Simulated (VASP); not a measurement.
Input:

```
CELL_PARAMETERS angstrom
      3.95255     0.00000     0.00000
      0.00000     3.95255     0.00000
      0.00000     0.00000     3.95255
ATOMIC_POSITIONS crystal
  Ba 0.00000 0.00000 0.00000
  Ti 0.50000 0.50000 0.50000
  O  0.50000 0.00000 0.50000
  O  0.00000 0.50000 0.50000
  O  0.50000 0.50000 0.00000
```

Calculation: LDA (Ceperley-Alder, Perdew-Zunger), VASP's LDA PAW potentials (set 64) (plane waves; VASP). Numerical set-up: 600 eV cut-off, 8×8×8 Γ-centred mesh, Gaussian smearing of 0.050 eV, potentials Ba_sv Ti_sv O.

Stress in GPa, positive for a compressed cell; the cube axes lie along x, y and z, and the ions stay on their sites.

| strain | σxx | σyy | σzz |
|---|---|---|---|
| none | -0.38 | -0.38 | -0.38 |
| εxx = +0.5 %, εyy = +0.5 % | -2.61 | -2.61 | -1.53 |
| εxx = -0.5 %, εyy = -0.5 % | 2.00 | 2.00 | 0.83 |
| εxx = +1.0 %, εyy = +1.0 % | -4.70 | -4.70 | -2.64 |
| εxx = -1.0 %, εyy = -1.0 % | 4.52 | 4.52 | 2.08 |
| εxx = +1.5 %, εyy = +1.5 % | -6.67 | -6.67 | -3.71 |
| εxx = -1.5 %, εyy = -1.5 % | 7.21 | 7.21 | 3.37 |
| εxx = +2.0 %, εyy = +2.0 % | -8.51 | -8.51 | -4.73 |
| εxx = -2.0 %, εyy = -2.0 % | 10.06 | 10.06 | 4.72 |

**Question.** Fit C11 and C12 to these rows, and predict the stress for εxx = +3.0 %, εyy = +3.0 %.

**Answer.** Least squares on Δσ_i = −C11 ε_i − C12 (ε_j + ε_k) over all components shown gives C11 = 345 GPa and C12 = 118 GPa, and so σxx, σyy, σzz = -14.28, -14.28, -7.46 GPa. The run gave -11.87, -11.87, -6.66 GPa; the difference holds the non-linear terms and numerical noise.

Left out are shears, moved atoms, failed runs and, from the fit, strains over 2.5 %.

The compound is BaTiO3 in the cubic perovskite structure, the ideal cubic form; the compound distorts at low or room temperature.
